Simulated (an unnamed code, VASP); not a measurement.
# Cross-check of InGaP2 between VASP and the unnamed code, part 2 of 2

Wanted: the spread between two codes on one cell, functional and k mesh. The cell is generated by rule, not measured, and may not be a known phase. The cell is taken from a series of runs on this material, whose earlier steps may have relaxed, scaled, displaced or heated it; both programs get it as it stands.

VASP 6.6.1 and the unnamed code.

So far. Step 2 (VASP: single point, HSE06): The run ends at a pressure of 3.36 GPa, with forces up to 0.011 eV/Å.

The structure was built from a prototype and need not be the compound's stable phase.

## Step 3: unnamed code: single point, HSE06

Level of this step: the unnamed code beside VASP: Kohn-Sham DFT, plane waves, HSE06 (unnamed code).

The unnamed code runs on its PAW soft_1 files.

The same cell, functional and mesh now go to the unnamed code, which takes its cutoff from its data sets.

Input file input.yaml:

```yaml
crystal:
  lattice:
    - [-0.0047183935, 5.6039885875, -5.6162220775]
    - [5.6162220775, 5.6039885875, 0.0047183935]
    - [5.611503684, 0.0, -5.611503684]
  atoms:
    - { symbol: Ga, position: [0.0002668062, -0.0007024568, 0.0002178253] }
    - { symbol: In, position: [0.000903567, 0.500903567, -0.000903567] }
    - { symbol: In, position: [0.4994471385, 0.500657247, -5.21927e-05] }
    - { symbol: Ga, position: [0.500055848, 5.5848e-05, -5.5848e-05] }
    - { symbol: In, position: [0.000903567, 0.500903567, 0.499096433] }
    - { symbol: In, position: [0.000657247, -0.0005528615, 0.4999478073] }
    - { symbol: Ga, position: [0.500055848, 5.5848e-05, 0.499944152] }
    - { symbol: Ga, position: [0.4992975432, 0.5002668062, 0.5002178253] }
    - { symbol: P, position: [0.8810838277, 0.3576572874, 0.8806294424] }
    - { symbol: P, position: [0.8643543157, 0.8856951228, 0.8855263617] }
    - { symbol: P, position: [0.3701530773, 0.8894193656, 0.8702137786] }
    - { symbol: P, position: [0.3856951228, 0.3643543157, 0.8644241998] }
    - { symbol: P, position: [0.8643543157, 0.8856951228, 0.3644241998] }
    - { symbol: P, position: [0.8576572874, 0.3810838277, 0.3806294424] }
    - { symbol: P, position: [0.3856951228, 0.3643543157, 0.3855263617] }
    - { symbol: P, position: [0.3894193656, 0.8701530773, 0.3702137786] }
kpoints:
  mp_grid: { grid: [2, 2, 2] }
  band_path:
    path:
      - [0.0, 0.0, 0.0]
      - [0.5, 0.0, 0.0]
      - [0.0, 0.5, 0.0]
      - [0.0, 0.0, 0.5]
      - [0.5, 0.5, 0.5]
    npoints: 1
hamiltonian:
  xc: hse06
  pseudopotentials: { kind: paw, paw: { folder: soft_1 } }
scf:
  occupations: { method: fixed }
  n_extra_bands: 9
output:
  eigenvalues: true
```

The run is started by

```sh
$ dft run input.yaml --threads 4 --pin off --max-ram 17510MiB --backend cpu --events-out ev --progress --plain --runs-dir out
```

Numbers of over 12 decimals in the logs are rounded to 6 here.

The log of the run:

```text
scf.n_extra_bands = 9 over 72 filled bands (N_el = 144.0): the run solves 81 bands
Engine: dft, aarch64-unknown-linux-gnu
Pseudopotentials: kind: paw
Pseudopotential: Ga, paw, valence charge 13, recommended cutoff 420 eV (normal), soft_1/Ga.paw
Pseudopotential: In, paw, valence charge 13, recommended cutoff 420 eV (normal), soft_1/In.paw
Pseudopotential: P, paw, valence charge 5, recommended cutoff 420 eV (normal), soft_1/P.paw
Functional definition: HSE06
  parameter a = 0.25
  parameter omega = 0.11/bohr
  exchange = pbe_x - a*pbe_x_sr(omega) + a*exact_x_sr(omega)
  correlation = pbe_c
davidson cushion auto → on  (no smearing: the cushion is to keep the highest requested band from converging to the state above it; pin scf.eigensolver.cushion to override)
Crystal: 16 atoms, lattice volume = 353.521 Å³
Basis set: ecut = 420 eV, 6859 PW (Γ)
Bands: 81, of which v1, the nominal top of the filled ones, is band 72 counted from 1 (71 counted from 0)
Symmetry: 4 space group operations
Space group: Ima2 (ITA 46), of the structure as read, at distance tolerance 7.1e-5 Å
k-points: 5 of 8
Non-local potential: Ga, projectors of the file, l = 0: 2, l = 1: 2, l = 2: 3, l = 3: 1
Non-local potential: In, projectors of the file, l = 0: 2, l = 1: 2, l = 2: 2, l = 3: 1
Non-local potential: P, projectors of the file, l = 0: 2, l = 1: 2, l = 2: 1
PAW form: soft (Blöchl's): semilocal exchange-correlation on the pseudo side does not see the compensation charge
PAW frozen core: Ga, regenerated for the run's functional, and the local potential with it (the file was generated under x = pbe(κ = 0.804, μ = 0.219515), c = pbe(β = 0.066725))
PAW frozen core: In, regenerated for the run's functional, and the local potential with it (the file was generated under x = pbe(κ = 0.804, μ = 0.219515), c = pbe(β = 0.066725))
PAW frozen core: P, regenerated for the run's functional, and the local potential with it (the file was generated under x = pbe(κ = 0.804, μ = 0.219515), c = pbe(β = 0.066725))
PAW one-centre angular grid: Ga, 590 points (default); XC on 64 Gauss nodes
PAW one-centre angular grid: In, 590 points (default); XC on 64 Gauss nodes
PAW one-centre angular grid: P, 110 points (default); XC on 64 Gauss nodes
Initial density: superposition of atomic densities (chi_scale 0.1, normalization cell, long waves kept (reshape's long-wave potential 0.02 eV rms))
Initial wavefunctions: pseudopotential atomic-orbital guess
Functional: x = pbe(κ = 0.804, μ = 0.219515), c = pbe(β = 0.066725), warm-up for x = pbe(κ = 0.804, μ = 0.219515) + 0.25 (exact − pbe) at short range (hse, ω = 0.207870 Å⁻¹), c = pbe(β = 0.066725); HSE06 as pw.x's `hse` composes it (authors' and Libxc's form: `xc: wpbeh`)
SCF iter   1: F=—  HF=-43573.961618 eV  |F-HF|=—  |Δ(HF+E_count)|=         —  Δρ=4.10e-2  dr2=6.78e0  ethr=1.00e-1  ⟨swp⟩=4.4  Hψ=1263  notcnv=0
preconditioner: auto → none  [insulator: Δε(μ)=1.324 eV  Ē_g=12.715 eV  n_scr=64 (ndim 8)  ℏωp=23.7 eV  f_vac=0.000]
SCF iter   2: F=—  HF=-43572.745710 eV  |F-HF|=—  |Δ(HF+E_count)|=    1.22e0  Δρ=2.10e-2  dr2=9.55e-1  ethr=4.71e-3  ⟨swp⟩=5.4  Hψ=1141  notcnv=0  defer=1
SCF iter   3: F=—  HF=-43572.708256 eV  |F-HF|=—  |Δ(HF+E_count)|=   3.75e-2  Δρ=7.63e-3  dr2=1.71e-1  ethr=6.63e-4  ⟨swp⟩=4.0  Hψ=1147  notcnv=0  defer=1
SCF iter   4: F=—  HF=-43572.711871 eV  |F-HF|=—  |Δ(HF+E_count)|=   3.62e-3  Δρ=2.89e-3  dr2=6.64e-2  ethr=1.19e-4  ⟨swp⟩=4.4  Hψ=1244  notcnv=0  defer=2
iter 5 solved again at ethr=3.61e-6 eV; its pass at ethr=4.61e-5 eV (dr2=5.20e-3 eV) is discarded
SCF iter   5: F=—  HF=-43572.698330 eV  |F-HF|=—  |Δ(HF+E_count)|=   1.35e-2  Δρ=8.91e-4  dr2=5.53e-3  ethr=3.61e-6  ⟨swp⟩=4.0  Hψ=2092  notcnv=0  defer=2
SCF iter   6: F=—  HF=-43572.697129 eV  |F-HF|=—  |Δ(HF+E_count)|=   1.20e-3  Δρ=3.59e-4  dr2=2.38e-4  ethr=3.61e-6  ⟨swp⟩=4.0  Hψ=1059  notcnv=0  defer=1
SCF iter   7: F=—  HF=-43572.697258 eV  |F-HF|=—  |Δ(HF+E_count)|=   1.28e-4  Δρ=1.27e-4  dr2=9.68e-5  ethr=1.65e-7  ⟨swp⟩=5.2  Hψ=1459  notcnv=0  defer=2
SCF iter   8: F=-43572.697227 eV  HF=-43572.697233 eV  |F-HF|=5.68e-6  |Δ(HF+E_count)|=   2.47e-5  Δρ=3.85e-5  dr2=8.99e-6  ethr=6.72e-8  ⟨swp⟩=4.0  Hψ=1157  notcnv=0
SCF 1 stopped early in 8 iterations: F = -43572.697227 eV  dr2 = 8.99e-6
  greatest PAW one-centre occupation: 0.994 electrons in one spin orbital (limit 2), on the Ga atom at site 6 (counted from 0), in its partial waves of l = 2
Initial density: handed on by an earlier stage of this run
Initial wavefunctions: those handed on with the density
Functional: x = pbe(κ = 0.804, μ = 0.219515) + 0.25 (exact − pbe) at short range (hse, ω = 0.207870 Å⁻¹), c = pbe(β = 0.066725); HSE06 as pw.x's `hse` composes it (authors' and Libxc's form: `xc: wpbeh`)
Exchange kernel: α = 0.2500, screened, ω = 0.2079 Å⁻¹, Wigner–Seitz truncation, v(0) = 1025.7474 eV·Å³, q-mesh 2×2×2, nearest image of the exchange supercell L = 15.87 Å, pair-density grid 30×30×30, without the augmentation charges, whose exchange is taken in its separable form by FFT convolution over the k-point mesh (sized by the pseudopotential files, 45×45×45 at the most), smooth part of the exact exchange by density-matrix convolution
Frozen-core exchange: fock
SCF iter   1: F=—  HF=-43595.264776 eV  |F-HF|=—  |Δ(HF+E_count)|=         —  Δρ=1.02e-2  dr2=1.58e-1  ethr=6.24e-8  ⟨swp⟩=11.8  Hψ=3344  notcnv=0
preconditioner: auto → none  [insulator: Δε(μ)=1.780 eV  Ē_g=15.173 eV  n_scr=64 (ndim 8)  ℏωp=23.7 eV  f_vac=0.012]
[...]
SCF iter   3: F=—  HF=-43595.253752 eV  |F-HF|=—  |Δ(HF+E_count)|=   5.50e-2  Δρ=2.02e-3  dr2=8.35e-3  ethr=6.24e-8  ⟨swp⟩=7.8  Hψ=2261  notcnv=0
SCF iter   4: F=—  HF=-43595.252055 eV  |F-HF|=—  |Δ(HF+E_count)|=   1.70e-3  Δρ=5.09e-4  dr2=6.51e-4  ethr=6.24e-8  ⟨swp⟩=6.0  Hψ=1815  notcnv=0
SCF iter   5: F=—  HF=-43595.253873 eV  |F-HF|=—  |Δ(HF+E_count)|=   1.82e-3  Δρ=2.90e-4  dr2=6.06e-4  ethr=6.24e-8  ⟨swp⟩=6.2  Hψ=1725  notcnv=0
SCF iter   6: F=—  HF=-43595.253758 eV  |F-HF|=—  |Δ(HF+E_count)|=   1.16e-4  Δρ=1.00e-4  dr2=2.06e-4  ethr=6.24e-8  ⟨swp⟩=5.0  Hψ=1646  notcnv=0
SCF iter   7: F=-43595.253697 eV  HF=-43595.253705 eV  |F-HF|=8.61e-6  |Δ(HF+E_count)|=   5.23e-5  Δρ=2.81e-5  dr2=2.25e-5  ethr=6.24e-8  ⟨swp⟩=4.0  Hψ=1057  notcnv=0
SCF 2 stopped early in 7 iterations: F = -43595.253697 eV  dr2 = 2.25e-5
hybrid outer 1: dexx = +6.544e-2 eV, tail = 2.09e-4 eV
Exchange kernel: α = 0.2500, screened, ω = 0.2079 Å⁻¹, Wigner–Seitz truncation, v(0) = 1025.7474 eV·Å³, q-mesh 2×2×2, nearest image of the exchange supercell L = 15.87 Å, pair-density grid 30×30×30, without the augmentation charges, whose exchange is taken in its separable form by FFT convolution over the k-point mesh (sized by the pseudopotential files, 45×45×45 at the most), smooth part of the exact exchange by density-matrix convolution
Frozen-core exchange: fock
SCF iter   1: F=—  HF=-43595.251890 eV  |F-HF|=—  |Δ(HF+E_count)|=         —  Δρ=4.70e-5  dr2=1.12e-5  ethr=7.26e-7  ⟨swp⟩=3.6  Hψ=1003  notcnv=0
preconditioner: auto → none  [insulator: Δε(μ)=1.835 eV  Ē_g=15.060 eV  n_scr=64 (ndim 8)  ℏωp=23.7 eV  f_vac=0.013]
iter 2 solved again at ethr=5.54e-10 eV; its pass at ethr=6.62e-9 eV (dr2=7.97e-7 eV) is discarded
SCF iter   2: F=—  HF=-43595.251890 eV  |F-HF|=—  |Δ(HF+E_count)|=   9.44e-8  Δρ=1.41e-5  dr2=1.87e-6  ethr=5.54e-10  ⟨swp⟩=2.4  Hψ=2369  notcnv=0
SCF iter   3: F=—  HF=-43595.251898 eV  |F-HF|=—  |Δ(HF+E_count)|=   8.38e-6  Δρ=1.50e-5  dr2=1.52e-6  ethr=5.54e-10  ⟨swp⟩=6.0  Hψ=1508  notcnv=0  defer=2
SCF iter   4: F=-43595.251897 eV  HF=-43595.251898 eV  |F-HF|=2.19e-8  |Δ(HF+E_count)|=   4.47e-7  Δρ=4.54e-6  dr2=7.22e-8  ethr=5.54e-10  ⟨swp⟩=4.0  Hψ=1124  notcnv=0
SCF 3 converged in 4 iterations: F = -43595.251897 eV  dr2 = 7.22e-8
  greatest PAW one-centre occupation: 0.994 electrons in one spin orbital (limit 2), on the Ga atom at site 3 (counted from 0), in its partial waves of l = 2
hybrid outer 2: dexx = +8.351e-6 eV, tail = 3.42e-7 eV, Δε = 1.93e-3 eV (about 8.38e-5 eV left of the loop's levels)
NSCF: frozen V_eff on 5 k-points
hybrid SCF converged: 2 outer / 11 inner (+8 warm-up), last move |dexx| = 8.35e-6 eV, tail = 3.42e-7 eV
Stability not checked: this state was not tested for a lower state beside it, because the functional holds exact exchange (a hybrid, or Hartree-Fock), whose exchange loop this test does not read (fock_operator; see scf.lower_state_search)
Free energy (F): -43595.251896 eV
Frozen-core exchange: fock
Harris-Foulkes:  -43595.251896 eV  (|F-HF|=2.19e-8)
Internal energy: -43595.251896 eV  (E = F + TS)
E sigma→0 (E₀):  -43595.251896 eV
Fermi energy:    7.051516 eV
--- Per-component energies (eV) ---
  E_band       = -659.750575
  E_kinetic    = 1881.859218
  E_local      = -11971.481811  (includes V_loc(G=0)·N_el)
  E_nonlocal   = 1193.853528
  E_hartree    = 6212.777756
  E_xc         = -1133.969600
  E_vxc        = -864.267030  (∫ρ·V_xc dr)
  E_exx        = -387.936338  (= α·E_x^exact, valence–valence)
  E_paw        = -29201.293945  (= ΣΔE_a)
  E_vpaw       = -2549.386804  (= ΣTr[D̂ρ^β])
  E_aug_tail   = -0.000258  (compensation charges beyond the density's cutoff)
  E_ewald      = -10190.949143
  E_core_change = 1.888696  (= ΣΔE_core)
  E_smearing   = -0.000000  (= −TS)
  E_closure    = -0.000000  (closes the sum)
  Σ components = -43595.251896   (vs F -43595.251896, Δ=0.00e0)
--- Band table (eV; the first three rows and the last of 5) ---
  k-point 0: bands = [... 68 lower, 6.0972, 6.9665, 7.0371, 7.0515, 8.8873, 9.0781, 9.2424, 9.2960, ... 5 higher]
  k-point 1: bands = [... 68 lower, 6.3047, 6.3047, 6.4173, 6.4173, 9.6555, 9.6555, 10.1181, 10.1181, ... 5 higher]
  k-point 2: bands = [... 68 lower, 6.1817, 6.1852, 6.5226, 6.5316, 9.4106, 9.9264, 9.9882, 10.0305, ... 5 higher]
  k-point 4: bands = [... 68 lower, 5.6486, 5.7632, 5.7694, 6.0593, 9.9009, 10.0401, 10.8667, 10.9140, ... 5 higher]
```

Run time: 2.1 min. Hardware: 4 threads of Arm Neoverse V1, shared host; peak memory 3.7 GiB.

The column dr2 measures how far the density is from self-consistency, as an energy; F and HF (Harris–Foulkes) agree once it is small.

## Step 4: Side by side

Known differences besides the potentials themselves: exact exchange at q = 0 is treated differently, which shows on coarse meshes; VASP keeps PBE cores, the unnamed code makes them for the functional; fixed occupations in the unnamed code, narrow Gaussian smearing in VASP; the cutoff is 420 eV in the unnamed code and 400 eV in VASP; VASP takes a coarser grid for exact exchange (PRECFOCK = Fast). Total energies have different zeros and are not compared.

Both answers:

```
              quantity  unnamed  VASP  difference
gap on the k mesh (eV)   1.836  1.828      +0.007
```

A gap on the mesh is an upper bound, since the band edges may lie between its points.

## Step 5: Results

- difference in gap on the k mesh (single point, HSE06): 0.0074 eV

What this shows: The difference in gap on the k mesh is 0.0074 eV (single point, HSE06), within the 0.08 eV picked in this series as the mark of a large difference. How closely two codes agree says nothing of how well the functional describes the real material.

[Lines on the potential files, build, host, timing and source positions are cut from VASP's logs without a mark.]

[Logs are printed without paths, hosts, clocks, repeated set-up lines and the standing remarks that a program may print on its own settings, such as how far it seeks lower states.]

[Hosts, paths, dates, database ids (printed as entryN), source tags and the programs' standing remarks are cut or masked in the printed files.]

[VASP runs that did not converge can be left out without a line of their own.]
